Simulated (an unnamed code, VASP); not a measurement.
# Ru15C8: VASP beside the unnamed code

```
Ru C
1.0
     4.92000    0.00000    0.00000
    -2.46000    4.26084    0.00000
     0.00000    0.00000   27.86400
Ru C
15 8
Direct
  0.00000 0.00000 0.28711
  0.33333 0.66667 0.28711
  0.66667 0.33333 0.28711
  0.33333 0.33333 0.36395
  0.66667 0.00000 0.36395
  0.00000 0.66667 0.36395
  0.00000 0.00000 0.43806
  0.33333 0.66667 0.43778
  0.66667 0.33333 0.43806
  0.33333 0.33442 0.51280
  0.66558 0.99891 0.51280
  0.00109 0.66667 0.51280
  0.00000 0.00000 0.58440
  0.33333 0.66667 0.58417
  0.66667 0.33333 0.58440
  0.00000 0.00000 0.66885
  0.16704 0.33463 0.67120
  0.00130 0.50037 0.67120
  0.16760 0.83296 0.67120
  0.49907 0.99870 0.67120
  0.66667 0.33333 0.66885
  0.49963 0.50093 0.67120
  0.66537 0.83240 0.67120
```

Alike in both runs: functional PBE; dispersion D3(BJ); k mesh 9 × 9 × 1; occupations gaussian, width 0.05 eV; no spin polarisation.

The unnamed code relaxed the structure, and its values are those at the end. VASP's run is a single point on that final structure, the one shown.

|  | VASP | unnamed code |
| --- | --- | --- |
| version | VASP 6.6.1 | unnamed code |
| potentials or method | VASP PAW PBE potentials, release 64 (Ru_pv, C) | scalar-relativistic, plane waves, PAW |
| plane-wave cutoff (eV) | 520 | 420 |
| valence electrons in the cell | 242 | 272 |

|  | VASP | unnamed code | unnamed code less VASP |
| --- | --- | --- | --- |
| gap on the k mesh at the Fermi level (eV) | none | none | - |
| rms of the force components (eV/Å) | 0.384 | 0.384 | -0.0002 |
| dispersion energy (meV/atom) | -366.1 | -366.1 | -0.05 |

A gap of «none» marks a metal or a gap that the smearing closes. With one functional, cell and mesh, what is left measures potentials, basis and numerics. The two sets of potentials don't hold the same shells in valence. The unnamed code warned: «xc_potential_rough_in_thin_density».

Time and hardware:

|  | VASP | unnamed code |
| --- | --- | --- |
| wall time | not given | 7.8 min |
| run on | 1 core | 4 threads |
| processor | AMD EPYC 9R45 (Zen 5) | Intel Xeon Platinum 8375C (Ice Lake) |
| launch command | `mpirun -np 1 vasp_std > vasp.out` | `dft run input.yaml --threads 4 --pin off --max-ram 11264MiB --backend cpu --events-out ev --progress --plain --runs-dir out` |

Each run was timed once on a host shared with other jobs, which can slow it. The unnamed code's time covers its whole relaxation, of 16 steps. The unnamed code was a development build. These times show the scale of the cost.
